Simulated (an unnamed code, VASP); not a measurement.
# GeF2 in two plane-wave programs, part 2 of 2

Aim: how closely do two programs agree when they are given the same cell, functional and k mesh? The cell is taken from a series of runs on this material, whose earlier steps may have relaxed, scaled, displaced or heated it; both programs get it as it stands.

VASP 6.6.1 and the unnamed code.

So far: The starting structure; the unnamed code: zone-centre phonons, PBEsol.

## 3. VASP: zone-centre phonons, PBEsol

Level of this step: PBEsol; plane waves and PAW (Ge_d, F) (VASP).

The same cell, functional and mesh now go to VASP, with its own data sets.

Lines of VASP's logs that name or quote its potential files are left out.

INCAR

```
SYSTEM = GeF2
PREC = Accurate
ENCUT = 600
EDIFF = 1E-08
NELM = 120
ISMEAR = 0
SIGMA = 0.01
LREAL = .FALSE.
ALGO = Normal
GGA = PS
NBANDS = 20
LORBIT = 11
LWAVE = .FALSE.
LCHARG = .FALSE.
ISIF = 2
IBRION = 8
LASPH = .TRUE.
GGA_COMPAT = .FALSE.
EFERMI = MIDGAP
NELMDL = -8
KPAR = 2
```

POSCAR

```
GeF2
1.0
    3.5372703465      0.0000000000      0.0000000000
   -1.7686351732      3.0633659801      0.0000000000
    0.0000000000      0.0000000000     27.6000000000
Ge F
1 2
Direct
    0.0000000000      0.0000000000      0.3623188406
    0.3333333333      0.6666666667      0.3974714678
    0.6666666667      0.3333333333      0.3271662135
```

KPOINTS

```
Automatic mesh
0
Gamma
12 12 1
0 0 0
```

PAW data sets: Ge_d and F (PBE family, release 64).

Command:

```bash
$ mpirun -np 2 vasp_std
```

Numbers of over 12 decimals in the logs are rounded to 6 here.

Log:

```text
[banner, memory and clock lines left out]
running    2 mpi-ranks, on    1 nodes
 distrk:  each k-point on    1 cores,    2 groups
 distr:  one band on    1 cores,    1 groups

 POSCAR found type information on POSCAR GeF
 POSCAR found :  2 types and       3 ions
|                                                                             |
|               ----> ADVICE to this user running VASP <----                  |
|                                                                             |
|     You enforced a specific xc type in the INCAR file but a different       |
|     [... a line on the potential file left out ...]
|     I HOPE YOU KNOW WHAT YOU ARE DOING!                                     |
|                                                                             |

 LDA part: xc-table for (Slater+PW92), standard interpolation
 POSCAR, INCAR and KPOINTS ok, starting setup
 FFT: planning ... GRIDC
 FFT: planning ... GRID_SOFT
 FFT: planning ... GRID
 WAVECAR not read
 entering main loop
       N       E                     dE             d eps       ncg     rms          rms(c)
DAV:   1     0.287128560369E+03    0.28713E+03   -0.13143E+04   828   0.143E+03
DAV:   2     0.319074132245E+02   -0.25522E+03   -0.24507E+03  1080   0.314E+02
DAV:   3    -0.144716799521E+02   -0.46379E+02   -0.45527E+02  1024   0.155E+02
DAV:   4    -0.157237512640E+02   -0.12521E+01   -0.12474E+01   992   0.331E+01
DAV:   5    -0.157466962977E+02   -0.22945E-01   -0.22941E-01   940   0.423E+00
DAV:   6    -0.157473017179E+02   -0.60542E-03   -0.60542E-03  1116   0.654E-01
DAV:   7    -0.157473114428E+02   -0.97249E-05   -0.97249E-05   996   0.683E-02
DAV:   8    -0.157473118373E+02   -0.39445E-06   -0.39440E-06  1144   0.135E-02    0.684E+00
DAV:   9    -0.143487910275E+02    0.13985E+01   -0.77364E+00  1076   0.318E+01    0.267E+00
DAV:  10    -0.143282893226E+02    0.20502E-01   -0.32187E-01   812   0.391E+00    0.157E+00
DAV:  11    -0.143139783361E+02    0.14311E-01   -0.92873E-02   856   0.316E+00    0.313E-01
DAV:  12    -0.143133312710E+02    0.64707E-03   -0.13832E-02  1068   0.132E+00    0.945E-02
DAV:  13    -0.143140450178E+02   -0.71375E-03   -0.12747E-03   872   0.349E-01    0.335E-02
DAV:  14    -0.143140866683E+02   -0.41651E-04   -0.87763E-05   968   0.905E-02    0.120E-02
[...]
DAV:  20    -0.143143769326E+02   -0.71800E-05   -0.90144E-08   884   0.165E-03    0.339E-04
DAV:  21    -0.143143858472E+02   -0.89146E-05   -0.23746E-07   824   0.222E-03    0.224E-04
DAV:  22    -0.143143868997E+02   -0.10525E-05   -0.80091E-09   868   0.669E-04    0.120E-04
DAV:  23    -0.143143881565E+02   -0.12568E-05   -0.15999E-08   808   0.551E-04    0.668E-05
DAV:  24    -0.143143885432E+02   -0.38670E-06   -0.31820E-09   828   0.281E-04    0.255E-05
DAV:  25    -0.143143886598E+02   -0.11665E-06   -0.93102E-10   796   0.164E-04    0.141E-05
DAV:  26    -0.143143886852E+02   -0.25401E-07    0.77342E-12   720   0.791E-05    0.405E-06
DAV:  27    -0.143143886942E+02   -0.90358E-08    0.12648E-10   632   0.511E-05
   1 F= -.14314389E+02 E0= -.14314389E+02  d E =0.000000E+00
 Linear response reoptimize wavefunctions to high precision
DAV:   1    -0.143143886996E+02   -0.53947E-08    0.12366E-10   756   0.335E-05
DAV:   2    -0.143143886995E+02    0.10914E-09    0.11767E-10   604   0.124E-05
DAV:   3    -0.143143886996E+02   -0.87311E-10    0.13129E-10   512   0.816E-06
 Linear response DOF=           4
 Linear response progress:
  Degree of freedom:   1/  4
       N       E                     dE             d eps       ncg     rms          rms(c)
RMM:   1    -0.186612466240E+00   -0.18661E+00    0.24139E+00  2091   0.317E+01
RMM:   2    -0.190961251400E+00   -0.43488E-02   -0.94910E-03  3137   0.794E-01    0.846E-02
RMM:   3    -0.190520566915E+00    0.44068E-03   -0.93011E-04  3298   0.251E-01    0.440E-02
RMM:   4    -0.190007578867E+00    0.51299E-03   -0.20318E-04  3382   0.132E-01    0.816E-03
RMM:   5    -0.189987049994E+00    0.20529E-04   -0.34995E-05  3617   0.525E-02    0.319E-03
RMM:   6    -0.189978179844E+00    0.88702E-05   -0.76759E-06  3634   0.249E-02    0.639E-04
RMM:   7    -0.189978421208E+00   -0.24136E-06   -0.27303E-06  3688   0.130E-02    0.339E-04
RMM:   8    -0.189979500472E+00   -0.10793E-05   -0.22296E-07  3734   0.734E-03    0.249E-04
RMM:   9    -0.189985684135E+00   -0.61837E-05   -0.58051E-07  3723   0.436E-03    0.211E-04
RMM:  10    -0.189983137591E+00    0.25465E-05   -0.29930E-07  3716   0.287E-03    0.102E-04
RMM:  11    -0.189983352074E+00   -0.21448E-06   -0.10450E-06  3806   0.187E-03    0.122E-04
RMM:  12    -0.189983171152E+00    0.18092E-06   -0.12960E-06  3826   0.129E-03    0.173E-04
RMM:  13    -0.189984451922E+00   -0.12808E-05   -0.87736E-07  3756   0.925E-04    0.661E-05
RMM:  14    -0.189984904428E+00   -0.45251E-06   -0.69046E-07  3978   0.640E-04    0.362E-05
[...]
RMM:  18    -0.189985515257E+00    0.98157E-07   -0.34057E-07  3789   0.174E-04    0.122E-06
RMM:  19    -0.189985495390E+00    0.19867E-07   -0.31152E-07  3799   0.126E-04    0.605E-06
RMM:  20    -0.189985508272E+00   -0.12882E-07   -0.24066E-07  3288   0.919E-05    0.689E-06
RMM:  21    -0.189985483776E+00    0.24496E-07   -0.17937E-07  3450   0.694E-05    0.112E-05
RMM:  22    -0.189985547936E+00   -0.64161E-07   -0.14058E-07  3818   0.532E-05    0.558E-06
RMM:  23    -0.189985586486E+00   -0.38550E-07   -0.13470E-07  3844   0.395E-05    0.236E-06
RMM:  24    -0.189985606300E+00   -0.19814E-07   -0.11057E-07  3716   0.289E-05    0.853E-07
RMM:  25    -0.189985612880E+00   -0.65797E-08   -0.80514E-08  3146   0.215E-05    0.605E-07
 first order change of Fermi-energy  -0.15290E-04
 force on displaced ion       1 direction 1 :   2.156   0.000   0.000
 Linear response progress:
  Degree of freedom:   2/  4
       N       E                     dE             d eps       ncg     rms          rms(c)
RMM:   1    -0.211969459238E+00   -0.21197E+00    0.30176E+00   917   0.343E+01
RMM:   2    -0.216474537443E+00   -0.45051E-02   -0.10616E-02  1383   0.960E-01    0.729E-02
RMM:   3    -0.216305382556E+00    0.16915E-03   -0.13493E-03  1517   0.337E-01    0.765E-02
RMM:   4    -0.216253543445E+00    0.51839E-04   -0.25872E-04  1545   0.137E-01    0.421E-02
RMM:   5    -0.216152276928E+00    0.10127E-03   -0.23805E-04  1561   0.108E-01    0.116E-02
RMM:   6    -0.216219847116E+00   -0.67570E-04   -0.22282E-05  1631   0.305E-02    0.578E-03
RMM:   7    -0.216281831208E+00   -0.61984E-04   -0.52757E-06  1566   0.142E-02    0.207E-03
RMM:   8    -0.216303835347E+00   -0.22004E-04   -0.50774E-06  1557   0.932E-03    0.136E-03
RMM:   9    -0.216318817725E+00   -0.14982E-04   -0.30200E-06  1530   0.652E-03    0.856E-04
RMM:  10    -0.216322452371E+00   -0.36346E-05   -0.18752E-06  1617   0.404E-03    0.410E-04
RMM:  11    -0.216320695863E+00    0.17565E-05   -0.25495E-07  1567   0.202E-03    0.157E-04
RMM:  12    -0.216320718622E+00   -0.22758E-07   -0.51580E-08  1611   0.997E-04    0.104E-04
RMM:  13    -0.216321039508E+00   -0.32089E-06    0.11071E-07  1605   0.698E-04    0.671E-05
RMM:  14    -0.216321326623E+00   -0.28711E-06    0.22098E-07  1606   0.271E-04    0.291E-05
RMM:  15    -0.216321340685E+00   -0.14062E-07   -0.25129E-08  1577   0.180E-04    0.184E-05
RMM:  16    -0.216321280434E+00    0.60251E-07   -0.14079E-07  1605   0.961E-05    0.721E-06
RMM:  17    -0.216321260151E+00    0.20283E-07   -0.10641E-08  1566   0.831E-05    0.327E-06
RMM:  18    -0.216321276392E+00   -0.16241E-07   -0.89150E-09  1580   0.489E-05    0.133E-06
RMM:  19    -0.216321278985E+00   -0.25934E-08   -0.74178E-09  1577   0.213E-05    0.609E-07
 first order change of Fermi-energy  -0.21838E-02
 force on displaced ion       1 direction 3 :   0.000   0.000  -7.554
 Linear response progress:
  Degree of freedom:   3/  4
       N       E                     dE             d eps       ncg     rms          rms(c)
RMM:   1    -0.531477640740E+00   -0.53148E+00    0.66780E-01  6362   0.448E+00
RMM:   2    -0.526246449328E+00    0.52312E-02   -0.10604E-02  5237   0.758E-01    0.876E-02
RMM:   3    -0.527258267922E+00   -0.10118E-02   -0.51948E-04  5223   0.162E-01    0.488E-02
RMM:   4    -0.528410498655E+00   -0.11522E-02   -0.15320E-04  5164   0.908E-02    0.936E-03
RMM:   5    -0.528513023131E+00   -0.10252E-03   -0.13686E-05  5691   0.252E-02    0.355E-03
RMM:   6    -0.528438873611E+00    0.74150E-04   -0.15399E-06  5635   0.933E-03    0.741E-04
RMM:   7    -0.528456635999E+00   -0.17762E-04   -0.20155E-07  5784   0.343E-03    0.259E-04
RMM:   8    -0.528457666199E+00   -0.10302E-05   -0.22422E-08  5828   0.124E-03    0.460E-05
RMM:   9    -0.528457551021E+00    0.11518E-06    0.15969E-07  5966   0.452E-04    0.239E-05
RMM:  10    -0.528457427913E+00    0.12311E-06    0.45789E-08  5958   0.228E-04    0.891E-06
RMM:  11    -0.528457538157E+00   -0.11024E-06   -0.91127E-09  6052   0.112E-04    0.535E-06
RMM:  12    -0.528457552355E+00   -0.14198E-07    0.18149E-08  6050   0.530E-05    0.149E-06
RMM:  13    -0.528457558759E+00   -0.64040E-08    0.24878E-09  5354   0.175E-05    0.566E-07
 first order change of Fermi-energy   0.15162E-04
 force on displaced ion       2 direction 1 :  -1.185   0.000   0.001
 Linear response progress:
  Degree of freedom:   4/  4
       N       E                     dE             d eps       ncg     rms          rms(c)
RMM:   1    -0.565509465483E+00   -0.56551E+00    0.55676E-01  1569   0.435E+00
RMM:   2    -0.558687265616E+00    0.68222E-02   -0.11456E-02  1418   0.776E-01    0.797E-02
RMM:   3    -0.559506947458E+00   -0.81968E-03   -0.50349E-04  1363   0.142E-01    0.513E-02
RMM:   4    -0.560029201258E+00   -0.52225E-03   -0.14702E-04  1477   0.807E-02    0.215E-02
RMM:   5    -0.560413053331E+00   -0.38385E-03   -0.53122E-05  1481   0.414E-02    0.754E-03
RMM:   6    -0.560373722689E+00    0.39331E-04   -0.52588E-06  1395   0.153E-02    0.309E-03
RMM:   7    -0.560317615955E+00    0.56107E-04   -0.14922E-06  1547   0.763E-03    0.152E-03
RMM:   8    -0.560288064934E+00    0.29551E-04   -0.18096E-06  1434   0.588E-03    0.101E-03
RMM:   9    -0.560277766082E+00    0.10299E-04   -0.51111E-07  1513   0.261E-03    0.553E-04
RMM:  10    -0.560273765246E+00    0.40008E-05   -0.69487E-07  1476   0.261E-03    0.318E-04
RMM:  11    -0.560266714631E+00    0.70506E-05   -0.33717E-07  1545   0.165E-03    0.157E-04
RMM:  12    -0.560264605246E+00    0.21094E-05   -0.47799E-08  1588   0.788E-04    0.126E-04
RMM:  13    -0.560264645703E+00   -0.40457E-07    0.21924E-08  1640   0.547E-04    0.542E-05
RMM:  14    -0.560264576100E+00    0.69603E-07    0.50627E-08  1487   0.242E-04    0.310E-05
RMM:  15    -0.560263800841E+00    0.77526E-06    0.12550E-07  1621   0.214E-04    0.154E-05
RMM:  16    -0.560263771024E+00    0.29817E-07   -0.69159E-08  1503   0.100E-04    0.984E-06
RMM:  17    -0.560263783361E+00   -0.12337E-07   -0.41077E-08  1607   0.764E-05    0.542E-06
RMM:  18    -0.560263766203E+00    0.17158E-07   -0.57882E-08  1502   0.553E-05    0.282E-06
RMM:  19    -0.560263749837E+00    0.16365E-07   -0.13218E-08  1589   0.339E-05    0.112E-06
RMM:  20    -0.560263732872E+00    0.16965E-07   -0.22005E-08  1509   0.191E-05    0.104E-06
RMM:  21    -0.560263733638E+00   -0.76563E-09   -0.11289E-08  1520   0.146E-05    0.379E-07
 first order change of Fermi-energy  -0.21394E+01
 force on displaced ion       2 direction 3 :   0.000   0.000  -4.262
 Linear response finished
```

Parts of OUTCAR (step 3):

```text
ion  position               nearest neighbor table
   1  0.000  0.000  0.362-   3 2.26   3 2.26   3 2.26   2 2.26   2 2.26   2 2.26
   2  0.333  0.667  0.397-   1 2.26   1 2.26   1 2.26
   3  0.667  0.333  0.327-   1 2.26   1 2.26   1 2.26

  LATTYP: Found a hexagonal cell.
 ALAT       =     3.5372703465
 C/A-ratio  =     7.8026266857

 Subroutine GETGRP returns: Found 12 space group operations
 (whereof  6 operations were pure point group operations)

The static configuration has the point symmetry C_3v.
 The point group associated with its full space group is D_3d.

 Found     19 irreducible k-points:

   k-points           NKPTS =     19   k-points in BZ     NKDIM =     19   number of bands    NBANDS=     20

   dimension x,y,z NGX =    28 NGY =   28 NGZ =  224
   dimension x,y,z NGXF=    56 NGYF=   56 NGZF=  448

   ENCUT  =  600.0 eV  44.10 Ry    6.64 a.u.   7.06  7.06 55.12*2*pi/ulx,y,z

   NELECT =      28.0000    total number of electrons

 k-points in reciprocal lattice and weights: Automatic mesh
   0.00000000  0.00000000  0.00000000       0.007
   0.08333333  0.00000000  0.00000000       0.042
   0.16666667  0.00000000  0.00000000       0.042
   0.25000000 -0.00000000  0.00000000       0.042
   0.33333333 -0.00000000  0.00000000       0.042
   0.41666667 -0.00000000  0.00000000       0.042
   0.50000000 -0.00000000  0.00000000       0.021
   0.08333333  0.08333333  0.00000000       0.042
   0.16666667  0.08333333  0.00000000       0.083
[...]
0.33333333  0.25000000  0.00000000       0.083
   0.33333333  0.33333333  0.00000000       0.014

 average (electrostatic) potential at core
       1 -83.7044       2 -83.8682       3 -83.8683

  Total       -0.0219649     -0.0219649     -0.0782586     -0.0000000      0.0000000     -0.0000000
  in kB       -0.1176693     -0.1176693     -0.4192436     -0.0000000      0.0000000     -0.0000000
  external PRESSURE =      -0.2181941 kB  Pullay stress =       0.0000000 kB

  energy-cutoff  :      600.00
  volume of cell :      299.07
      direct lattice vectors                 reciprocal lattice vectors
     3.537270347  0.000000000  0.000000000     0.282703865  0.163219153  0.000000000
    -1.768635173  3.063365980  0.000000000     0.000000000  0.326438306  0.000000000
     0.000000000  0.000000000 27.600000000     0.000000000  0.000000000  0.036231884

 POSITION                                       TOTAL-FORCE (eV/Angst)
 -----------------------------------------------------------------------------------
      0.00000      0.00000     10.00000         0.000000      0.000000      0.000000
     -0.00000      2.04224     10.97021        -0.000000      0.000000      0.011362
      1.76864      1.02112      9.02979         0.000000     -0.000000     -0.011362
 -----------------------------------------------------------------------------------
    total drift:                               -0.000000     -0.000000      0.000161

 Eigenvectors and eigenvalues of the dynamical matrix
 ----------------------------------------------------

   1 f  =    8.610706 THz    54.102659 2PiTHz  287.222225 cm-1    35.611001 meV
             X         Y         Z           dx          dy          dz
      0.000000  0.000000 10.000000     0.000000   -0.000000   -0.585618
     -0.000000  2.042244 10.970213    -0.000000    0.000000    0.573172
      1.768635  1.021122  9.029787     0.000000   -0.000000    0.573172

   2 f  =    7.806580 THz    49.050190 2PiTHz  260.399485 cm-1    32.285407 meV
             X         Y         Z           dx          dy          dz
      0.000000  0.000000 10.000000     0.000000   -0.000000    0.000000
     -0.000000  2.042244 10.970213    -0.000000    0.000000    0.707107
      1.768635  1.021122  9.029787     0.000000   -0.000000   -0.707107

   3 f  =    6.707562 THz    42.144856 2PiTHz  223.740192 cm-1    27.740236 meV
             X         Y         Z           dx          dy          dz
      0.000000  0.000000 10.000000    -0.000000    0.000000    0.000000
     -0.000000  2.042244 10.970213    -0.593422   -0.384514   -0.000000
      1.768635  1.021122  9.029787     0.593422    0.384514    0.000000

   4 f  =    6.707562 THz    42.144856 2PiTHz  223.740192 cm-1    27.740236 meV
             X         Y         Z           dx          dy          dz
      0.000000  0.000000 10.000000    -0.000000    0.000000   -0.000000
     -0.000000  2.042244 10.970213     0.384514   -0.593422    0.000000
      1.768635  1.021122  9.029787    -0.384514    0.593422   -0.000000

   5 f  =    0.050192 THz     0.315368 2PiTHz    1.674238 cm-1     0.207579 meV
             X         Y         Z           dx          dy          dz
      0.000000  0.000000 10.000000     0.664562    0.474353    0.000000
     -0.000000  2.042244 10.970213     0.332291    0.237183    0.000000
      1.768635  1.021122  9.029787     0.332291    0.237183    0.000000

   6 f  =    0.050192 THz     0.315368 2PiTHz    1.674238 cm-1     0.207579 meV
             X         Y         Z           dx          dy          dz
      0.000000  0.000000 10.000000    -0.474353    0.664562   -0.000000
     -0.000000  2.042244 10.970213    -0.237183    0.332291   -0.000000
      1.768635  1.021122  9.029787    -0.237183    0.332291   -0.000000

   7 f/i=    0.005237 THz     0.032907 2PiTHz    0.174700 cm-1     0.021660 meV
             X         Y         Z           dx          dy          dz
      0.000000  0.000000 10.000000     0.000000   -0.000000   -0.810587
     -0.000000  2.042244 10.970213     0.000000   -0.000000   -0.414094
      1.768635  1.021122  9.029787     0.000000   -0.000000   -0.414094

   8 f/i=    4.665900 THz    29.316712 2PiTHz  155.637661 cm-1    19.296602 meV
             X         Y         Z           dx          dy          dz
      0.000000  0.000000 10.000000     0.313959   -0.484537    0.000000
     -0.000000  2.042244 10.970213    -0.313950    0.484523    0.000000
      1.768635  1.021122  9.029787    -0.313950    0.484523    0.000000

   9 f/i=    4.665900 THz    29.316712 2PiTHz  155.637661 cm-1    19.296602 meV
             X         Y         Z           dx          dy          dz
      0.000000  0.000000 10.000000     0.484537    0.313959    0.000000
     -0.000000  2.042244 10.970213    -0.484523   -0.313950   -0.000000
      1.768635  1.021122  9.029787    -0.484523   -0.313950    0.000000

 ELASTIC MODULI CONTR FROM IONIC RELAXATION (kBar)
 Direction    XX          YY          ZZ          XY          YZ          ZX
 --------------------------------------------------------------------------------
 XX         -95.7139    -89.2516    -67.3589     -0.0000      9.1432      0.0000
 YY         -89.2516    -95.7139    -67.3589     -0.0000     -9.1432     -0.0000
 ZZ         -67.3589    -67.3589    -49.0602     -0.0000     -0.0000      0.0000
 XY          -0.0000     -0.0000     -0.0000     -3.2311     -0.0000     12.4475
 YZ           9.1432     -9.1432     -0.0000     -0.0000    -25.8726     -0.0000
 ZX           0.0000     -0.0000      0.0000     12.4475     -0.0000    -47.9526
 --------------------------------------------------------------------------------
```

## 4. Comparison

Known differences besides the potentials themselves: fixed occupations in the unnamed code, narrow Gaussian smearing in VASP; the unnamed code cuts the interaction across the vacuum, VASP repeats the sheet without a dipole correction; VASP's run holds the zone centre alone; the cutoff is 420 eV in the unnamed code and 600 eV in VASP; the unnamed code makes its cores anew for this functional, VASP keeps those of its PBE data sets. Total energies have different zeros and are not compared.

The two programs side by side:

```
                                                   quantity  unnamed   VASP  difference
optical mode 1 to 2 (imaginary, printed as negative) (cm⁻¹)  -163.6  -155.6        -8.0
                                 optical mode 3 to 4 (cm⁻¹)   222.1   223.7     -0.73 %
                                      optical mode 5 (cm⁻¹)   261.1   260.4     +0.27 %
                                      optical mode 6 (cm⁻¹)   291.5   287.2     +1.49 %
```

Modes are paired by rising frequency, not by their patterns, so a pair may set unlike modes beside each other; they are those without the splitting of longitudinal modes. Where the cell holds vacuum, a pressure given here is an average over it and none of the material.

## 5. Outcome

| Property | Result |
| --- | --- |
| r.m.s. difference of the optical zone-centre modes, each program's sorted by frequency (zone-centre phonons, PBEsol) | 5.0 cm⁻¹ |
| difference in optical mode 6 (zone-centre phonons, PBEsol) | +1.5 % |

What this shows: The r.m.s. difference of the optical zone-centre modes, each program's sorted by frequency is 5.0 cm⁻¹ (zone-centre phonons, PBEsol). Among the rows given in per cent, the largest difference of the zone-centre phonons, PBEsol pair is in optical mode 6, +1.5 %. Such differences can come from data sets, numerical settings and the points named under the comparisons, not from the functional's error against experiment.

[Lines on the potential files, build, host, timing and source positions are cut from VASP's logs without a mark.]

[Logs are printed without paths, hosts, clocks, repeated set-up lines and the standing remarks that a program may print on its own settings, such as how far it seeks lower states.]

[Hosts, paths, dates, database ids (printed as entryN), source tags and the programs' standing remarks are cut or masked in the printed files.]

[VASP runs that did not converge can be left out without a line of their own.]
